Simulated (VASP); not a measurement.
# LiSnPd2 in VASP: a series of runs

The runs below take LiSnPd2 through single point, with PBE.

All numbers are computed with VASP 6.6.1; they aren't measurements. Logs are shortened: lines on timing, memory, paths and dates and some standing lists are left out, and cuts for length are marked.

## 1. Starting point

The cell holds a slab with vacuum, 8 atoms: a = 4.429 Å, b = 4.546 Å, c = 18.794 Å, α = 90.00°, β = 90.00°, γ = 58.47°.

The cell was built by a generator and needn't be a form met in nature.

## 2. Single point, PBE

INCAR

```
SYSTEM = LiSnPd2
PREC = Accurate
ENCUT = 520
EDIFF = 1E-7
ISMEAR = -1
SIGMA = 0.05
LREAL = .False.
LASPH = .True.
NELM = 100
ALGO = Fast
ISIF = 2
LWAVE = .False.
LCHARG = .False.
GGA = PE
NBANDS = 47
```

KPOINTS

```
regular mesh
0
Gamma
  4 4 1
  0 0 0
```

POSCAR

```
LiSnPd2
1.0
    4.4285660000      0.0000000000      0.0000000000
    2.3774280000      3.8746490000      0.0000000000
    0.0000000000      0.0000000000     18.7944270000
Sn Li Pd
2 2 4
Direct
    0.8802805914      0.9126326023      0.0672366867
    0.6209699327      0.5426943189      0.2539817255
    0.2477713862      0.2121990921      0.1573475478
    0.8790819370      0.9114722392      0.3547024339
    0.5223304641      0.5624326229      0.1090966487
    0.2495183037      0.2197840372      0.3076290647
    0.2118911988      0.1972134766      0.0255132013
    0.9247910259      0.8716095316      0.2081102552
```

Potentials or basis: VASP PAW PBE potentials, release 64 (Sn_d, Li_sv, Pd).

Launch:

```console
> cat potpaw_PBE.64/Sn_d/POTCAR potpaw_PBE.64/Li_sv/POTCAR potpaw_PBE.64/Pd/POTCAR > POTCAR
> mpirun -np 1 vasp_std > vasp.out
```

OUTCAR:

```text
SYSTEM = LiSnPd2
   PREC = Accurate
   ENCUT = 520
   EDIFF = 1E-7
   ISMEAR = -1
   LREAL = .False.
   LASPH = .True.
   NELM = 100
   ISIF = 2
   GGA = PE

 ion  position               nearest neighbor table
   1  0.880  0.913  0.067-   7 2.54   5 2.55   5 2.64   7 2.65   8 2.65   5 2.88   7 2.89   3 2.93
                             3 3.11
   2  0.621  0.543  0.254-   6 2.58   8 2.63   8 2.75   5 2.75   8 2.77   6 2.81   6 2.90   3 2.98
                             4 3.11   4 3.12   3 3.17
   3  0.248  0.212  0.157-   7 2.49   5 2.62   5 2.70   8 2.73   8 2.73   8 2.77   6 2.82   5 2.89
                             1 2.93   2 2.98   1 3.11   2 3.17
   4  0.879  0.911  0.355-   6 2.54   8 2.76   6 2.80   6 2.82   2 3.11   2 3.12
   5  0.522  0.562  0.109-   1 2.55   3 2.62   1 2.64   3 2.70   2 2.75   1 2.88   3 2.89   7 2.92
                             8 2.92   7 3.04   7 3.08   8 3.26   8 3.35
   6  0.250  0.220  0.308-   4 2.54   2 2.58   4 2.80   2 2.81   4 2.82   3 2.82   2 2.90   8 3.14
                             8 3.16   8 3.23
   7  0.212  0.197  0.026-   3 2.49   1 2.54   1 2.65   1 2.89   5 2.92   5 3.04   5 3.08
   8  0.925  0.872  0.208-   2 2.63   1 2.65   3 2.73   3 2.73   2 2.75   4 2.76   2 2.77   3 2.77
                             5 2.92   6 3.14   6 3.16   6 3.23   5 3.26   5 3.35

  LATTYP: Found a simple monoclinic cell.
 ALAT       =     4.3840702513
 B/A-ratio  =     4.2869812578
 C/A-ratio  =     1.0101494151
 COS(beta)  =    -0.4678615721

  Lattice vectors:

 A1 = (   2.0511380000,  -3.8746490000,   0.0000000000)
 A2 = (   0.0000000000,   0.0000000000,  18.7944270000)
 A3 = (  -4.4285660000,   0.0000000000,   0.0000000000)

Analysis of symmetry for initial positions (statically):
=====================================================================
 Subroutine PRICEL returns:
 Original cell was already a primitive cell.

 Routine SETGRP: Setting up the symmetry group for a
 simple monoclinic supercell.

 Subroutine GETGRP returns: Found  1 space group operations
 (whereof  1 operations were pure point group operations)
 out of a pool of  4 trial point group operations.

The static configuration has the point symmetry C_1 .

Analysis of symmetry for dynamics (positions and initial velocities):
=====================================================================
 Subroutine PRICEL returns:
 Original cell was already a primitive cell.

 Routine SETGRP: Setting up the symmetry group for a
 simple monoclinic supercell.

 Subroutine GETGRP returns: Found  1 space group operations
 (whereof  1 operations were pure point group operations)
 out of a pool of  4 trial point group operations.

The dynamic configuration has the point symmetry C_1 .

 Subroutine INISYM returns: Found  1 space group operations
[... 106 lines left out ...]
   NUPDOWN=      -1.0000    fix difference up-down
   EMIN   =  10.00;   EMAX   =-10.00  energy-range for DOS
   EFERMI =   0.00;   METHOD = LEGACY
   ISMEAR =    -1;   SIGMA  =   0.05  broadening in eV -4-tet -1-fermi 0-gaus
   EFERMI_NEDOS =   21; number of points for ismear=-14 and -15
   IALGO  =     68    algorithm
   IMIX   =      4    mixing-type and parameters
     AMIX     =   0.40;   BMIX     =  1.00
     AMIX_MAG =   1.60;   BMIX_MAG =  1.00
  volume/ion in A,a.u.               =      40.31       272.04
  Fermi-wavevector in a.u.,A,eV,Ry     =   1.002253  1.893983 13.667193  1.004510
  Thomas-Fermi vector in A             =   2.134728
   LORBIT       =      0    0 simple, 1 ext, 2 COOP (PROOUT), +10 PAW based schemes
   GGA     = PE    functional components
   LHFCALC =     F    Hartree Fock is set to
   AEXX    =    0.0000 exact exchange contribution
   IVDW    =     0    specifies the selected vdW correction
   LEPSILON=     F    determine dielectric tensor
   LRPA    =     F    only Hartree local field effects (RPA)
 non-spin polarized calculation
 RMM-DIIS sequential band-by-band and
  energy-cutoff  :      520.00
  volume of cell :      322.50
 maximum number of plane-waves:      8707
 NGX is ok and might be reduce to    36
   NGX = 17   NGY = 17   NGZ = 69

 number of electron      74.0000008 magnetization

 Free energy of the ion-electron system (eV)
  ---------------------------------------------------
  ext. energy  EPLUGINS =         0.00000000
  ---------------------------------------------------
  free energy    TOTEN  =       -34.76340126 eV

  energy without entropy =      -34.71871223  energy(sigma->0) =      -34.74105675

 E-fermi :   1.2167     XC(G=0):  -5.4911

 val. band max:        1.1746338456   @ k =   0.5000   0.5000   0.0000
 cond. band min:       1.2194089231   @ k =   0.2500   0.5000   0.0000
 fundamental gap:      0.0447750776
 Fermi energy:         1.2167281491

 k-point     1 :       0.0000    0.0000    0.0000
  band No.  band energies     occupation
      1     -45.4637      2.00000
      2     -44.1823      2.00000
      3     -19.9686      2.00000
      4     -19.9634      2.00000
      5     -19.9479      2.00000
      6     -19.9374      2.00000
[... 489 lines left out ...]
     46       6.3235      0.00000
     47       6.6947      0.00000

------------------------ aborting loop because EDIFF is reached ----------------------------------------

  FORCE on cell =-STRESS in cart. coord.  units (eV):
  Direction    XX          YY          ZZ          XY          YZ          ZX
  --------------------------------------------------------------------------------------
  -------------------------------------------------------------------------------------
  Total        4.1305634      1.9031483      0.8298449     -0.4510409     -1.3847695      0.8573169
  in kB       20.5208477      9.4549367      4.1227116     -2.2407939     -6.8796047      4.2591938
  external PRESSURE =      11.3661653 kB  Pullay stress =       0.0000000 kB

 VOLUME and BASIS-vectors are now :
 -----------------------------------------------------------------------------
  energy-cutoff  :      520.00
  volume of cell :      322.50
      direct lattice vectors                 reciprocal lattice vectors
     4.428566000  0.000000000  0.000000000     0.225806728 -0.138551708  0.000000000
     2.377428000  3.874649000  0.000000000     0.000000000  0.258087894  0.000000000
     0.000000000  0.000000000 18.794427000     0.000000000  0.000000000  0.053207262

 POSITION                                       TOTAL-FORCE (eV/Angst)
 -----------------------------------------------------------------------------------
      6.06810      3.53613      1.26367        -1.516342     -0.908817     -0.942404
      4.04022      2.10275      4.77344        -1.378015      0.191468      0.578542
      1.60176      0.82220      2.95726        -0.121035      0.059871      0.367525
      6.06003      3.53164      6.66643         0.331475     -0.181309      0.031503
      3.65032      2.17923      2.05041         1.146781     -0.149644      0.152419
      1.62753      0.85159      5.78171         0.574440     -0.243825     -0.765690
      1.40723      0.76413      0.47951         0.564856      0.938988      0.021523
      6.16769      3.37718      3.91131         0.397839      0.293269      0.556582
 -----------------------------------------------------------------------------------
    total drift:                                0.000314      0.000212      0.001803

  FREE ENERGIE OF THE ION-ELECTRON SYSTEM (eV)
  ---------------------------------------------------
  free  energy   TOTEN  =       -34.7634012629 eV

  energy  without entropy=      -34.7187122348  energy(sigma->0) =      -34.74105675
```

OSZICAR:

```text
N       E                     dE             d eps       ncg     rms          rms(c)
DAV:   1     0.661346892300E+03    0.66135E+03   -0.33709E+04   970   0.161E+03
DAV:   2     0.394942334393E+02   -0.62185E+03   -0.59797E+03  1025   0.425E+02
DAV:   3    -0.281713512690E+02   -0.67666E+02   -0.65937E+02  1109   0.144E+02
[... 46 lines left out ...]
RMM:  50    -0.347634009532E+02   -0.12924E-06   -0.17885E-06  1384   0.638E-03    0.202E-03
RMM:  51    -0.347634010524E+02   -0.99191E-07   -0.14850E-06  1397   0.607E-03    0.215E-03
RMM:  52    -0.347634011437E+02   -0.91330E-07   -0.12934E-06  1408   0.578E-03    0.220E-03
RMM:  53    -0.347634012119E+02   -0.68168E-07   -0.10126E-06  1339   0.552E-03    0.224E-03
RMM:  54    -0.347634012629E+02   -0.50996E-07   -0.89736E-07  1305   0.540E-03
   1 F= -.34763401E+02 E0= -.34741057E+02  d E =-.446890E-01
```

stdout:

```text
POSCAR found type information on POSCAR SnLiPd
[... 38 lines left out ...]
 num prob  num prob  num prob  num prob  num prob  num prob  num prob  num prob  num prob  num prob  num prob  num prob  num prob  num prob  num prob  num prob  num prob  num prob  num prob  num prob  num prob  num prob  num prob  num prob  num prob  num prob  num prob  num prob  num prob  num prob  num prob  num prob  num prob  num prob  num prob  num prob  num prob  num prob  num prob  num prob  num prob  num prob  num prob  num prob  num prob  num prob  num prob  num prob  num prob  num prob  num prob  num prob  num prob  num prob RMM:  52    -0.347634011437E+02   -0.91330E-07   -0.12934E-06  1408   0.57
```

Wall time 16 min (1 thread of Intel Xeon Platinum 8488C (Sapphire Rapids), shared host); peak memory 0.48 GiB.

What came out:

```
Free energy            : -34.7634 eV
Largest force          : 2.003 eV/Å
Band gap on the k mesh : none (metal or under the smearing width)
```

Forces on the atoms (eV/Å):
```
Sn  -1.516 -0.909 -0.942
Sn  -1.378  0.191  0.579
Li  -0.121  0.060  0.368
Li   0.331 -0.181  0.032
Pd   1.147 -0.150  0.152
Pd   0.574 -0.244 -0.766
Pd   0.565  0.939  0.022
Pd   0.398  0.293  0.557
```

Caveat: the k mesh is coarse (spacing up to 0.42 Å⁻¹), so the values aren't converged; the cutoff is under 1.25 times the usual one of these potentials, so pressure, stress and relaxed cells hold a basis-set (Pulay) error.

## 3. Single point, PBE

INCAR

```
  PREC = Accurate
  ENCUT = 520
  EDIFF = 1E-6
  ISMEAR = -1
  SIGMA = 0.05
  LREAL = False
  LASPH = True
  NELM = 100
  ALGO = Fast
  ISIF = 2
  LWAVE = False
  LCHARG = True
  GGA = PE
  LELF = True
  LVHAR = True
  NBANDS = 47
```

KPOINTS

```
Automatic mesh
0
Gamma
  4 4 1
```

POSCAR

```
LiSnPd2
1.0
    4.4285660000      0.0000000000      0.0000000000
    2.3774280000      3.8746490000      0.0000000000
    0.0000000000      0.0000000000     18.7944270000
Sn Li Pd
2 2 4
Direct
    0.8711216771      0.9047307253      0.0648400188
    0.6214198538      0.5322513084      0.2563182160
    0.2240656692      0.2189153134      0.1664548752
    0.8743423356      0.9252727150      0.3667356818
    0.5301373692      0.5720226529      0.1086926460
    0.2559031000      0.2213552763      0.3050217493
    0.2064211516      0.2143048312      0.0277879714
    0.9276394530      0.8624822532      0.2075352444
```

Potentials or basis: VASP PAW PBE potentials, release 64 (Sn_d, Li_sv, Pd).

Launch:

```console
> cat potpaw_PBE.64/Sn_d/POTCAR potpaw_PBE.64/Li_sv/POTCAR potpaw_PBE.64/Pd/POTCAR > POTCAR
> mpirun -np 1 vasp_std > vasp.out
```

It took 12 min on 1 thread of Intel Xeon Platinum 8488C (Sapphire Rapids), shared host; peak memory 0.51 GiB.

Results (log left out):

* Free energy: -35.0008 eV
* Largest force: 1.487 eV/Å
* Band gap on the k mesh: none (metal or under the smearing width)

Forces on the atoms (eV/Å):
```
Sn  -0.420 -0.402 -0.558
Sn  -1.320  0.474  0.494
Li   0.209 -0.105 -0.264
Li   0.238 -0.193 -0.337
Pd   0.465 -0.320  0.191
Pd   0.611 -0.391 -0.295
Pd   0.004  0.622  0.229
Pd   0.213  0.314  0.541
```

Levels at points of the mesh, in eV from the Fermi level:
```csv
k point,band 36,band 37,band 38,band 39,band 40,band 41
"(0.00, 0.00, 0.00)",-0.02,1.93,3.03,3.07,3.31,3.34
"(0.50, 0.00, 0.00)",-1.53,-0.38,0.00,0.72,1.49,2.16
"(0.00, 0.50, 0.00)",-1.46,-0.30,-0.09,0.58,1.74,2.13
"(0.50, 0.50, 0.00)",-1.39,-0.42,-0.03,0.45,1.75,2.11
```

Caveat: the k mesh is coarse (spacing up to 0.42 Å⁻¹), so the values aren't converged; the cutoff is under 1.25 times the usual one of these potentials, so pressure, stress and relaxed cells hold a basis-set (Pulay) error.

## 4. Single point, PBE

INCAR

```
SYSTEM = LiSnPd2
ALGO = Fast ; EDIFF = 1E-6
ENCUT = 520 ; GGA = PE
ISIF = 2 ; ISMEAR = -1
LASPH = .True. ; LCHARG = .False.
LREAL = .False. ; LWAVE = .False.
NBANDS = 47 ; NELM = 100
PREC = Accurate ; SIGMA = 0.05
```

KPOINTS

```
k-points
0
Gamma
  4 4 1
  0 0 0
```

POSCAR

```
LiSnPd2
1.0
    4.4285660000      0.0000000000      0.0000000000
    2.3774280000      3.8746490000      0.0000000000
    0.0000000000      0.0000000000     18.7944270000
Sn Li Pd
2 2 4
Direct
    0.8607452958      0.8937366972      0.0614933884
    0.6108113985      0.5256068356      0.2594769716
    0.2284233023      0.2132642208      0.1690331395
    0.9131874671      0.9121639147      0.3692712739
    0.5431738952      0.5785935707      0.1086699797
    0.2687653884      0.2193625797      0.3018248441
    0.1981048400      0.2368877800      0.0304526975
    0.9306476583      0.8562200086      0.2079662232
```

Launch:

```console
> cat potpaw_PBE.64/Sn_d/POTCAR potpaw_PBE.64/Li_sv/POTCAR potpaw_PBE.64/Pd/POTCAR > POTCAR
> mpirun -np 1 vasp_std > vasp.out
```

Run time: 12 min. Hardware: 1 thread of Intel Xeon Platinum 8488C (Sapphire Rapids), shared host; peak memory 0.51 GiB.

It converged, with:

* Free energy: -35.1109 eV
* Largest force: 1.074 eV/Å
* Band gap on the k mesh: none (metal or under the smearing width)

Forces on the atoms (eV/Å):
```
Sn   0.966  0.455 -0.115
Sn  -0.356  0.577  0.243
Li   0.142 -0.079 -0.428
Li   0.069 -0.142 -0.471
Pd  -0.465 -0.505  0.304
Pd   0.127 -0.492  0.070
Pd  -0.478 -0.075  0.084
Pd  -0.006  0.261  0.312
```

Levels at points of the mesh, in eV from the Fermi level:
| k point | band 36 | band 37 | band 38 | band 39 | band 40 | band 41 |
| --- | --- | --- | --- | --- | --- | --- |
| (0.00, 0.00, 0.00) | -0.05 | 1.84 | 3.02 | 3.17 | 3.29 | 3.55 |
| (0.50, 0.00, 0.00) | -1.55 | -0.39 | -0.01 | 0.79 | 1.44 | 2.24 |
| (0.00, 0.50, 0.00) | -1.45 | -0.30 | -0.09 | 0.55 | 1.70 | 2.16 |
| (0.50, 0.50, 0.00) | -1.39 | -0.31 | -0.04 | 0.42 | 1.71 | 1.96 |

Caveat: the k mesh is coarse (spacing up to 0.42 Å⁻¹), so the values aren't converged; the cutoff is under 1.25 times the usual one of these potentials, so pressure, stress and relaxed cells hold a basis-set (Pulay) error.
